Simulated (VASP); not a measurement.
# TiRe (Fm-3m) in VASP: a series of runs, part 2 of 2

VASP 6.6.1. Earlier steps stand in the parts before.

## Step 5: Relaxation of cell and atoms, PBEsol, target pressure 15 GPa, at which the enthalpy is minimised

This run uses another cell than the first one, of 16.29 Å³/atom.

Contents of INCAR:

```
PREC = Accurate ; ENCUT = 600
EDIFF = 1E-7 ; ISMEAR = 1
SIGMA = 0.05 ; LREAL = F
LASPH = T ; NELM = 120
ALGO = Normal ; ISIF = 3
LWAVE = F ; LCHARG = F
GGA = PS ; IBRION = 2
NSW = 80 ; EDIFFG = -0.03
PSTRESS = 150.0 ; GGA_COMPAT = F
NELMIN = 4
```

Contents of KPOINTS:

```
regular mesh
0
Gamma
  6 6 6
```

Contents of POSCAR:

```
TiRe
1.0
    0.0000000000      2.5350000000      2.5350000000
    2.5350000000      0.0000000000      2.5350000000
    2.5350000000      2.5350000000      0.0000000000
Ti Re
1 1
Direct
    0.0000000000      0.0000000000      0.0000000000
    0.5000000000      0.5000000000      0.5000000000
```

Potentials or basis: VASP PAW PBE potentials, release 64 (Ti_sv, Re).

Command:

```sh
> cat potpaw_PBE.64/Ti_sv/POTCAR potpaw_PBE.64/Re/POTCAR > POTCAR
> mpirun -np 1 vasp_std > vasp.out
```

OUTCAR:

```text
PREC = Accurate
   ENCUT = 600
   EDIFF = 1E-7
   ISMEAR = 1
   LREAL = F
   LASPH = T
   NELM = 120
   ISIF = 3
   GGA = PS
   IBRION = 2
   NSW = 80
   EDIFFG = -0.03
   PSTRESS = 150.0
   NELMIN = 4

 ion  position               nearest neighbor table
   1  0.000  0.000  0.000-   2 2.54   2 2.54   2 2.54   2 2.54   2 2.54   2 2.54
   2  0.500  0.500  0.500-   1 2.54   1 2.54   1 2.54   1 2.54   1 2.54   1 2.54

  LATTYP: Found a face centered cubic cell.
 ALAT       =     5.0700000000

  Lattice vectors:

 A1 = (   0.0000000000,   2.5350000000,   2.5350000000)
 A2 = (   2.5350000000,   0.0000000000,   2.5350000000)
 A3 = (   2.5350000000,   2.5350000000,   0.0000000000)

Analysis of symmetry for initial positions (statically):
=====================================================================
 Subroutine PRICEL returns:
 Original cell was already a primitive cell.

 Routine SETGRP: Setting up the symmetry group for a
 face centered cubic supercell.

 Subroutine GETGRP returns: Found 48 space group operations
 (whereof 48 operations were pure point group operations)
 out of a pool of 48 trial point group operations.

The static configuration has the point symmetry O_h .

Analysis of symmetry for dynamics (positions and initial velocities):
=====================================================================
 Subroutine PRICEL returns:
 Original cell was already a primitive cell.

 Routine SETGRP: Setting up the symmetry group for a
 face centered cubic supercell.

 Subroutine GETGRP returns: Found 48 space group operations
 (whereof 48 operations were pure point group operations)
 out of a pool of 48 trial point group operations.

The dynamic configuration has the point symmetry O_h .

 Subroutine INISYM returns: Found 48 space group operations
 (whereof 48 operations are pure point group operations),
[... 95 lines left out ...]
   POTIM  = 0.5000    time-step for ionic-motion
   TEBEG  =    0.0;   TEEND  =   0.0 temperature during run
   PSTRESS=  150.0 pullay stress
   NELECT =      19.0000    total number of electrons
   NUPDOWN=      -1.0000    fix difference up-down
   EMIN   =  10.00;   EMAX   =-10.00  energy-range for DOS
   EFERMI =   0.00;   METHOD = LEGACY
   ISMEAR =     1;   SIGMA  =   0.05  broadening in eV -4-tet -1-fermi 0-gaus
   EFERMI_NEDOS =   21; number of points for ismear=-14 and -15
   IALGO  =     38    algorithm
   IMIX   =      4    mixing-type and parameters
     AMIX     =   0.40;   BMIX     =  1.00
     AMIX_MAG =   1.60;   BMIX_MAG =  1.00
  volume/ion in A,a.u.               =      16.29       109.93
  Fermi-wavevector in a.u.,A,eV,Ry     =   1.367744  2.584661 25.452731  1.870723
  Thomas-Fermi vector in A             =   2.493769
   LORBIT       =      0    0 simple, 1 ext, 2 COOP (PROOUT), +10 PAW based schemes
   GGA     = PS    functional components
   LHFCALC =     F    Hartree Fock is set to
   AEXX    =    0.0000 exact exchange contribution
   IVDW    =     0    specifies the selected vdW correction
   LEPSILON=     F    determine dielectric tensor
   LRPA    =     F    only Hartree local field effects (RPA)
 conjugate gradient relaxation of ions
 non-spin polarized calculation
 Methfessel and Paxton  Order N= 1 SIGMA  =   0.05
  energy-cutoff  :      600.00
  volume of cell :       32.58
 maximum number of plane-waves:      1106
 NGX is ok and might be reduce to    30
   NGX = 15   NGY = 15   NGZ = 15

--------------------------------------- Ionic step        1  -------------------------------------------

 number of electron      19.0000001 magnetization

 Free energy of the ion-electron system (eV)
  ---------------------------------------------------
  ext. energy  EPLUGINS =         0.00000000
  ---------------------------------------------------
  free energy    TOTEN  =       -20.06493127 eV

  energy without entropy =      -20.06292395  energy(sigma->0) =      -20.06426216

------------------------ aborting loop because EDIFF is reached ----------------------------------------

  FORCE on cell =-STRESS in cart. coord.  units (eV):
  Direction    XX          YY          ZZ          XY          YZ          ZX
  --------------------------------------------------------------------------------------
  -------------------------------------------------------------------------------------
  Total        0.6269242      0.6269242      0.6269242     -0.0000000      0.0000000     -0.0000000
  in kB       30.8291651     30.8291651     30.8291651     -0.0000000      0.0000000     -0.0000000
  external PRESSURE =    -119.1708349 kB  Pullay stress =     150.0000000 kB
[... 101 lines left out ...]
--------------------------------------- Ionic step        4  -------------------------------------------

 number of electron      18.9999999 magnetization

 Free energy of the ion-electron system (eV)
  ---------------------------------------------------
  ext. energy  EPLUGINS =         0.00000000
  ---------------------------------------------------
  free energy    TOTEN  =       -19.97001752 eV

  energy without entropy =      -19.96793013  energy(sigma->0) =      -19.96932172

 E-fermi :   7.9052     XC(G=0): -12.7979

 val. band max:        7.8952134251   @ k =   0.5000   0.3333   0.1667
 cond. band min:       7.9174847189   @ k =   0.5000   0.5000   0.0000
 fundamental gap:      0.0222712938
 Fermi energy:         7.9052161342

 k-point     1 :       0.0000    0.0000    0.0000
  band No.  band energies     occupation
      1     -47.8768      2.00000
      2     -24.2485      2.00000
      3     -24.2485      2.00000
      4     -24.2485      2.00000
      5       0.4125      2.00000
      6       4.5446      2.00000
      7       4.5447      2.00000
      8       4.7152      2.00000
      9       4.7152      2.00000
     10       4.7152      2.00000
     11      12.7981      0.00000
     12      12.7981      0.00000
     13      12.7981      0.00000
[... 271 lines left out ...]
  energy  without entropy=      -19.9679301293  energy(sigma->0) =      -19.96932172

  enthalpy is  TOTEN    =       -17.0827837359 eV   P V=        2.8872337816

 reached required accuracy - stopping structural energy minimisation
```

OSZICAR:

```text
N       E                     dE             d eps       ncg     rms          rms(c)
DAV:   1     0.121541553179E+03    0.12154E+03   -0.10350E+04   654   0.192E+03
DAV:   2    -0.112408965024E+02   -0.13278E+03   -0.12899E+03   641   0.618E+02
DAV:   3    -0.206231245420E+02   -0.93822E+01   -0.91585E+01   720   0.102E+02
[... 57 lines left out ...]
DAV:  10    -0.199700185679E+02    0.16571E-05   -0.22475E-06   602   0.202E-02    0.136E-02
DAV:  11    -0.199700179408E+02    0.62710E-06   -0.46661E-07   411   0.673E-03    0.888E-03
DAV:  12    -0.199700177060E+02    0.23474E-06   -0.21274E-07   456   0.535E-03    0.560E-03
DAV:  13    -0.199700175421E+02    0.16387E-06   -0.19629E-07   366   0.416E-03    0.305E-03
DAV:  14    -0.199700175175E+02    0.24686E-07   -0.13444E-07   302   0.506E-03
   4 F= -.17082784E+02 E0= -.17082088E+02  d E =-.681666E-01
```

It took 35 s on 1 thread of Intel Xeon 6975P-C (Granite Rapids), shared host; peak memory 0.18 GiB.

Results:

* Free energy: -19.9700 eV
* Relaxed volume: 15.42 Å³/atom
* Relaxed cell: a = 3.520 Å, b = 3.520 Å, c = 3.520 Å, α = 60.00°, β = 60.00°, γ = 60.00°
* Space group after relaxing (to 0.1 Å): Fm-3m (No. 225)
* Energy change on relaxing (the run minimises the enthalpy): +47.5 meV/atom
* Ionic steps: 4
* Pressure after relaxing: 14.9 GPa
* Band gap on the k mesh: zero (an odd number of electrons rules out a gap without spin polarisation)

The path:
| step | energy change (eV) | largest force (eV/Å) | pressure (GPa) | volume (Å³) |
| --- | --- | --- | --- | --- |
| 1 | 0.0000 | 0.0000 | 3.08 | 32.58 |
| 2 | 0.8316 | 0.0000 | 53.78 | 27.19 |
| 3 | 0.0891 | 0.0000 | 14.43 | 30.90 |
| 4 | 0.0949 | 0.0000 | 14.92 | 30.84 |

Final structure:
```xyz
2
Lattice="0.0000 2.4890 2.4890 2.4890 0.0000 2.4890 2.4890 2.4890 0.0000" Properties=species:S:1:pos:R:3 pbc="T T T"
Ti    4.9780    2.4890    2.4890
Re    2.4890    2.4890    2.4890
```

Caveat: the cell is relaxed towards a set pressure, so the run minimises the enthalpy, not the energy; the PAW data sets were made with another functional, which shifts forces and pressure a little; spin-orbit coupling is left out, which moves the levels of the heavy elements.

## Step 6: Summary

```csv
task,cell,gap on the mesh (eV),pressure (GPa)
single point,"a = 3.605 Å, angles 60.0°, 2 atoms",none,0.0
single point,"a = 3.519 Å, angles 60.0°, 2 atoms",none,15.2
relaxation of cell and atoms,"relaxed from a = 3.585 Å, angles 60.0°, 2 atoms",none,0.0
relaxation of cell and atoms,"relaxed to 15 GPa from a = 3.585 Å, angles 60.0°, 2 atoms",none,14.9
```

Alike in all rows: level PBEsol; potentials or basis VASP PAW PBE potentials, release 64 (Ti_sv, Re); no spin polarisation; k mesh 6 × 6 × 6; cutoff (eV) 600; smearing methfessel-paxton 0.05 eV.

Caveats: some runs use coarse meshes; the PAW data sets were made with another functional, which shifts forces and pressure a little; spin-orbit coupling is left out, which moves the levels of the heavy elements; the cell is relaxed towards a set pressure, so the run minimises the enthalpy, not the energy (at least some runs).

Absolute energies hang on the potentials; compare differences alone.

The gap in the log of VASP goes by the Fermi energy; the results here count the filled bands.